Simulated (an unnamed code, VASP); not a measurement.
# BeBi3 in two plane-wave programs, part 2 of 2

Aim: how closely do two programs agree when they are given the same cell, functional and k mesh? The cell is generated by rule, not measured, and may not be a known phase. Of the first pair: The two relaxations start from unlike cells of this crystal (the structure described is the unnamed code's start), so only their ends are compared.

VASP 6.6.1 and the unnamed code.

So far: Set-up; the unnamed code: relaxation of cell and atoms, PBEsol, pair 1; VASP: relaxation of cell and atoms, PBEsol, pair 1; Comparison.

## (5) VASP: relaxation of cell and atoms, PBEsol, pair 2

Level of this step: PBEsol; plane waves and PAW (Be, Bi_d); invented cell (VASP).

The relaxed volume is the usual yardstick between codes: in a stiff, nearly cubic crystal its relative difference is about their pressure difference at one cell divided by the bulk modulus. Its start cell is another than that of the pair before, and may be another structure of the material.

The input, INCAR:

```
SYSTEM = BeBi3
PREC = Accurate
ENCUT = 600
EDIFF = 1E-07
NELM = 120
ISMEAR = 1
SIGMA = 0.2
LREAL = .FALSE.
ALGO = Normal
GGA = PS
NBANDS = 29
LORBIT = 11
LWAVE = .FALSE.
LCHARG = .FALSE.
ISIF = 3
IBRION = 2
NSW = 80
EDIFFG = -0.005
LASPH = .TRUE.
GGA_COMPAT = .FALSE.
NELMIN = 4
KPAR = 2
```

The input, POSCAR:

```
BeBi3
1.0
    4.7315340000      0.0000000000      0.0000000000
    0.0000000000      4.7315340000      0.0000000000
    0.0000000000      0.0000000000      4.7315340000
Be Bi
1 3
Direct
    0.0000000000      0.0000000000      0.0000000000
    0.5000000000      0.5000000000      0.0000000000
    0.5000000000      0.0000000000      0.5000000000
    0.0000000000      0.5000000000      0.5000000000
```

The input, KPOINTS:

```
Automatic mesh
0
Gamma
10 10 10
0 0 0
```

PAW data sets: Be and Bi_d (PBE family, release 64).

The run is started by

```sh
$ mpirun -np 2 vasp_std
```

Numbers of over 12 decimals in the logs are rounded to 6 here.

What it wrote:

```text
[banner, memory and clock lines left out]
running    2 mpi-ranks, on    1 nodes
[...]
[... a notice as in an earlier step ...]

 LDA part: xc-table for (Slater+PW92), standard interpolation
 POSCAR, INCAR and KPOINTS ok, starting setup
[...]
entering main loop
       N       E                     dE             d eps       ncg     rms          rms(c)
DAV:   1     0.533195261956E+03    0.53320E+03   -0.26564E+04  3248   0.212E+03
DAV:   2     0.390559793851E+02   -0.49414E+03   -0.48491E+03  3248   0.546E+02
DAV:   3    -0.122990764055E+02   -0.51355E+02   -0.49357E+02  3808   0.191E+02
DAV:   4    -0.145761508219E+02   -0.22771E+01   -0.22595E+01  3753   0.416E+01
[...]
DAV:  11    -0.146681905160E+02    0.11377E-05   -0.12828E-06  4074   0.126E-02    0.521E-04
DAV:  12    -0.146681903634E+02    0.15260E-06   -0.54220E-08  2212   0.173E-03    0.146E-04
DAV:  13    -0.146681903734E+02   -0.10023E-07   -0.13996E-08  2173   0.145E-03
   1 F= -.14668190E+02 E0= -.14668648E+02  d E =-.146682E+02
[...]
N       E                     dE             d eps       ncg     rms          rms(c)
DAV:   1    -0.146693672403E+02   -0.11769E-02   -0.33050E-02  4158   0.241E+00    0.176E-01
DAV:   2    -0.146683812052E+02    0.98604E-03   -0.19804E-03  4054   0.598E-01    0.714E-02
DAV:   3    -0.146682107064E+02    0.17050E-03   -0.77561E-04  4140   0.340E-01    0.629E-03
DAV:   4    -0.146682088449E+02    0.18615E-05   -0.21994E-05  4033   0.310E-02    0.387E-03
DAV:   5    -0.146682082369E+02    0.60804E-06   -0.27134E-06  4393   0.151E-02    0.280E-03
DAV:   6    -0.146682072826E+02    0.95426E-06   -0.10996E-06  3169   0.894E-03    0.774E-04
DAV:   7    -0.146682072489E+02    0.33748E-07   -0.14425E-07  1944   0.450E-03
   2 F= -.14668207E+02 E0= -.14668672E+02  d E =-.168755E-04
 trial-energy change:   -0.000017  1 .order   -0.000017   -0.000058    0.000023
 step:   0.7124(harm=  0.7124)  dis= 0.00000  next Energy=   -14.668211 (dE=-0.205E-04)
 reached required accuracy - stopping structural energy minimisation
```

From OUTCAR (step 5):

```text
  Total       -0.0161160     -0.0161160     -0.0161160     -0.0000000     -0.0000000      0.0000000
  in kB       -0.2434072     -0.2434072     -0.2434072     -0.0000000     -0.0000000      0.0000000
  external PRESSURE =      -0.2434072 kB  Pullay stress =       0.0000000 kB

 POSITION                                       TOTAL-FORCE (eV/Angst)
 -----------------------------------------------------------------------------------
      0.00000      0.00000      0.00000        -0.000000     -0.000000      0.000000
      2.36691      2.36691      0.00000        -0.000000      0.000000      0.000000
      2.36691     -0.00000      2.36691        -0.000000      0.000000      0.000000
     -0.00000      2.36691      2.36691         0.000000     -0.000000      0.000000
 -----------------------------------------------------------------------------------
    total drift:                               -0.000000     -0.000000     -0.000000

  FREE ENERGIE OF THE ION-ELECTRON SYSTEM (eV)
  ---------------------------------------------------
  free  energy   TOTEN  =       -14.6682072489 eV

  energy  without entropy=      -14.6696011399  energy(sigma->0) =      -14.66867188

[... 1 part as in an earlier step ...]

[... 3 further parts left out ...]
[key lines of the parts left out:]
E-fermi :   7.3719
```

## (6) the unnamed code: relaxation of cell and atoms, PBEsol, pair 2

The same cell, functional, mesh and smearing now go to the unnamed code, which takes its cutoff from its data sets.

The cell is taken from a series of runs on this material, whose earlier steps may have relaxed, scaled, displaced or heated it; both programs get it as it stands.

The input, input.yaml:

```yaml
crystal:
  lattice:
    - [4.7315343464, 0.0, 0.0]
    - [0.0, 4.7315343464, 0.0]
    - [0.0, 0.0, 4.7315343464]
  atoms:
    - { symbol: Be, position: [0.0, 0.0, 0.0] }
    - { symbol: Bi, position: [0.5, 0.5, 0.0] }
    - { symbol: Bi, position: [0.5, 0.0, 0.5] }
    - { symbol: Bi, position: [0.0, 0.5, 0.5] }
kpoints:
  mp_grid: { grid: [10, 10, 10] }
hamiltonian:
  xc: pbesol
  pseudopotentials: { kind: nc }
scf:
  occupations: { method: methfessel_paxton, width: 0.2 }
output:
  forces: true
  stress: true
  eigenvalues: true
  write_density: true
  write_potential: true
  elf: true
  volumetric_format: npy
relax:
  adjacent_minimum: "off"
  f_tol: 0.001
  max_steps: 60
  cell: { stress_tol: 0.01 }
```

The run is started by

```sh
$ dft run input.yaml --threads 8 --pin off --max-ram 14336MiB --backend cpu --events-out ev --progress --plain --runs-dir out
```

What it wrote:

```text
[...]
Crystal: 4 atoms, lattice volume = 105.927 Å³
Basis set: ecut = 1197.300995 eV, 9939 PW (Γ), exchange–correlation on 108×108×108 points (8 copies of the dense FFT grid, shifted against one another)
Bands: 30, of which v1, the nominal top of the filled ones, is band 25 counted from 1 (24 counted from 0)
Symmetry: 48 space group operations
[...]
k-points: 56 of 1000
[...]
--- Relaxed structure (3 steps of the walk, 3 accepted, 1 SCFs on fresh bases) ---
[...]
cell:  # Å, volume = 105.8921 Å³
    - [4.731018, 0, 0.0]
    - [0, 4.731018, 0]
    - [0.0, 0, 4.731018]
  atoms:
    - { symbol: Be, position: [0, 0, 0] }
    - { symbol: Bi, position: [0.5, 0.5, 0] }
    - { symbol: Bi, position: [0.5, 0, 0.5] }
    - { symbol: Bi, position: [0, 0.5, 0.5] }
[key lines of the parts left out:]
SCF converged after 9 iterations
Free energy (F): -7043.462977 eV
Fermi energy:    11.049878 eV
P = ⅓ Tr σ = -0.0001 GPa (-0.001 kbar)
```

Elapsed: 20 s, on 8 threads of Arm Neoverse V2, shared host; peak memory 1.3 GiB.

## (7) Differences

What differs besides the data sets and the points named for the pairs above, as far as they apply: the data sets hold 49 valence electrons in the unnamed code (on norm-conserving files, of PseudoDojo where its log says so) and 47 in VASP. Total energies have different zeros and are not compared.

The two programs side by side:

| quantity | unnamed code | VASP | difference |
| --- | --- | --- | --- |
| volume (Å³) | 105.89 | 106.08 | -0.18 % |
| edge a after relaxation, in the typed setting (Å) | 4.731 | 4.734 | -0.06 % |

## (8) the unnamed code: relaxation of cell and atoms, PBEsol, pair 3

The relaxed volume is the usual yardstick between codes: in a stiff, nearly cubic crystal its relative difference is about their pressure difference at one cell divided by the bulk modulus.

The cell is taken from a series of runs on this material, whose earlier steps may have relaxed, scaled, displaced or heated it; both programs get it as it stands.

The input, input.yaml:

```yaml
crystal:
  lattice:
    - [4.7474574687, 0.0, 0.0]
    - [0.0, 4.7474574687, 0.0]
    - [0.0, 0.0, 4.7474574687]
  atoms:
    - { symbol: Be, position: [0.0, 0.0, 0.0] }
    - { symbol: Bi, position: [0.5, 0.5, 0.0] }
    - { symbol: Bi, position: [0.5, 0.0, 0.5] }
    - { symbol: Bi, position: [0.0, 0.5, 0.5] }
kpoints:
  mp_grid: { grid: [10, 10, 10] }
hamiltonian:
  xc: pbesol
  pseudopotentials: { kind: nc }
scf:
  occupations: { method: gaussian, width: 0.1 }
output:
  forces: true
  stress: true
  eigenvalues: true
relax:
  adjacent_minimum: "off"
  f_tol: 0.005
  max_steps: 80
  cell: { stress_tol: 0.05 }
```

What it wrote:

```text
[...]
Crystal: 4 atoms, lattice volume = 107.000 Å³
Basis set: ecut = 1197.300995 eV, 10059 PW (Γ), exchange–correlation on 108×108×108 points (8 copies of the dense FFT grid, shifted against one another)
Bands: 30, of which v1, the nominal top of the filled ones, is band 25 counted from 1 (24 counted from 0)
Symmetry: 48 space group operations
[...]
k-points: 56 of 1000
[...]
--- Relaxed structure (3 steps of the walk, 3 accepted, 1 SCFs on fresh bases) ---
[...]
cell:  # Å, volume = 105.9268 Å³
    - [4.731534, 0, 0]
    - [0, 4.731534, 0.0]
    - [0, 0.0, 4.731534]
  atoms:
    - { symbol: Be, position: [0, 0, 0] }
    - { symbol: Bi, position: [0.5, 0.5, 0] }
    - { symbol: Bi, position: [0.5, 0, 0.5] }
    - { symbol: Bi, position: [0, 0.5, 0.5] }
[key lines of the parts left out:]
SCF converged after 5 iterations
Free energy (F): -7043.469401 eV
Fermi energy:    11.048622 eV
P = ⅓ Tr σ = -0.0104 GPa (-0.104 kbar)
```

Wall time 18 s (8 threads of Arm Neoverse V2, shared host); peak memory 1.3 GiB.

## (9) VASP: relaxation of cell and atoms, PBEsol, pair 3

The same cell, functional, mesh and smearing now go to VASP, with its own data sets.

Changes to INCAR since step 5:

```diff
@@ -5,4 +5,4 @@
 NELM = 120
-ISMEAR = 1
-SIGMA = 0.2
+ISMEAR = 0
+SIGMA = 0.1
 LREAL = .FALSE.
```

The input, POSCAR:

```
BeBi3
1.0
    4.7474570000      0.0000000000      0.0000000000
    0.0000000000      4.7474570000      0.0000000000
    0.0000000000      0.0000000000      4.7474570000
Be Bi
1 3
Direct
    0.0000000000      0.0000000000      0.0000000000
    0.5000000000      0.5000000000      0.0000000000
    0.5000000000      0.0000000000      0.5000000000
    0.0000000000      0.5000000000      0.5000000000
```

KPOINTS is that of step 5.

The run is started by

```sh
$ mpirun -np 2 vasp_std
```

What it wrote:

```text
[... set-up lines as in an earlier step ...]
 entering main loop
       N       E                     dE             d eps       ncg     rms          rms(c)
DAV:   1     0.536526435095E+03    0.53653E+03   -0.26510E+04  3248   0.212E+03
DAV:   2     0.397695686068E+02   -0.49676E+03   -0.48756E+03  3248   0.549E+02
DAV:   3    -0.122796437148E+02   -0.52049E+02   -0.50172E+02  3869   0.192E+02
DAV:   4    -0.145814160205E+02   -0.23018E+01   -0.22710E+01  3727   0.416E+01
[...]
DAV:  11    -0.146732931611E+02    0.12815E-05   -0.10905E-06  3924   0.122E-02    0.127E-03
DAV:  12    -0.146732927245E+02    0.43659E-06   -0.34368E-07  3055   0.597E-03    0.232E-04
DAV:  13    -0.146732927232E+02    0.13270E-08   -0.18341E-08  2113   0.128E-03
   1 F= -.14673293E+02 E0= -.14667869E+02  d E =-.146733E+02
[...]
N       E                     dE             d eps       ncg     rms          rms(c)
DAV:   1    -0.147589195856E+02   -0.85627E-01   -0.23722E+00  4135   0.201E+01    0.150E+00
[...]
2 F= -.14674571E+02 E0= -.14669152E+02  d E =-.127809E-02
 trial-energy change:   -0.001278  1 .order   -0.001249   -0.004164    0.001666
 step:   0.7203(harm=  0.7143)  dis= 0.00000  next Energy=   -14.674803 (dE=-0.151E-02)
[...]
N       E                     dE             d eps       ncg     rms          rms(c)
DAV:   1    -0.146813869661E+02   -0.68161E-02   -0.18829E-01  4156   0.576E+00    0.419E-01
DAV:   2    -0.146757724984E+02    0.56145E-02   -0.11204E-02  4024   0.142E+00    0.170E-01
DAV:   3    -0.146748063439E+02    0.96615E-03   -0.45012E-03  4178   0.819E-01    0.153E-02
DAV:   4    -0.146748030074E+02    0.33366E-05   -0.12989E-04  3989   0.776E-02    0.901E-03
DAV:   5    -0.146748043955E+02   -0.13881E-05   -0.16790E-05  4429   0.400E-02    0.710E-03
DAV:   6    -0.146748025834E+02    0.18121E-05   -0.69238E-06  3502   0.225E-02    0.161E-03
DAV:   7    -0.146748024429E+02    0.14046E-06   -0.57511E-07  3637   0.876E-03    0.586E-04
DAV:   8    -0.146748026985E+02   -0.25560E-06   -0.74432E-08  1795   0.189E-03    0.148E-04
DAV:   9    -0.146748026313E+02    0.67204E-07   -0.85704E-09  1674   0.849E-04
   3 F= -.14674803E+02 E0= -.14669381E+02  d E =-.150991E-02
[...]
reached required accuracy - stopping structural energy minimisation
```

OUTCAR, selected parts (step 9):

```text
  Total       -0.0005300     -0.0005300     -0.0005300     -0.0000000      0.0000000     -0.0000000
  in kB       -0.0080064     -0.0080064     -0.0080064     -0.0000000      0.0000000     -0.0000000
  external PRESSURE =      -0.0080064 kB  Pullay stress =       0.0000000 kB

 POSITION                                       TOTAL-FORCE (eV/Angst)
 -----------------------------------------------------------------------------------
      0.00000      0.00000      0.00000         0.000000      0.000000      0.000000
      2.36673      2.36673     -0.00000        -0.000000     -0.000000      0.000000
      2.36673      0.00000      2.36673         0.000000      0.000000      0.000000
      0.00000      2.36673      2.36673         0.000000      0.000000      0.000000
 -----------------------------------------------------------------------------------
    total drift:                               -0.000000     -0.000000     -0.000000

  FREE ENERGIE OF THE ION-ELECTRON SYSTEM (eV)
  ---------------------------------------------------
  free  energy   TOTEN  =       -14.6748026313 eV

  energy  without entropy=      -14.6639586009  energy(sigma->0) =      -14.66938062

[... 2 parts as in an earlier step ...]

[... 2 further parts left out ...]
[key lines of the parts left out:]
E-fermi :   7.3785
```

## (10) Side by side

What differs besides the data sets and the points named for the pairs above, as far as they apply: the data sets hold 49 valence electrons in the unnamed code (on norm-conserving files, of PseudoDojo where its log says so) and 47 in VASP. Total energies have different zeros and are not compared.

Both answers:

| quantity | unnamed code | VASP | difference |
| --- | --- | --- | --- |
| volume (Å³) | 105.93 | 106.06 | -0.12 % |
| edge a after relaxation, in the typed setting (Å) | 4.731 | 4.734 | -0.04 % |

## (11) Outcome

| Item | Value |
| --- | --- |
| difference in volume (relaxation of cell and atoms, PBEsol, pair 1) | -0.42 % |
| difference in volume (relaxation of cell and atoms, PBEsol, pair 2) | -0.18 % |
| difference in volume (relaxation of cell and atoms, PBEsol, pair 3) | -0.12 % |

**Reading.** The difference in volume is -0.42 % (relaxation of cell and atoms, PBEsol, pair 1), within the 1.2 % picked in this series as the mark of a large difference, as far as the stopping tolerances let one tell. The data sets hold unlike numbers of valence electrons (49 in the unnamed code and 47 in VASP), so part of the differences may come from the potentials. How closely two codes agree says nothing of how well the functional describes the real material.

[Lines on the potential files, build, host, timing and source positions are cut from VASP's logs without a mark.]

[Logs are printed without paths, hosts, clocks, repeated set-up lines and the standing remarks that a program may print on its own settings, such as how far it seeks lower states.]

[Hosts, paths, dates, database ids (printed as entryN), source tags and the programs' standing remarks are cut or masked in the printed files.]

[VASP runs that did not converge can be left out without a line of their own.]
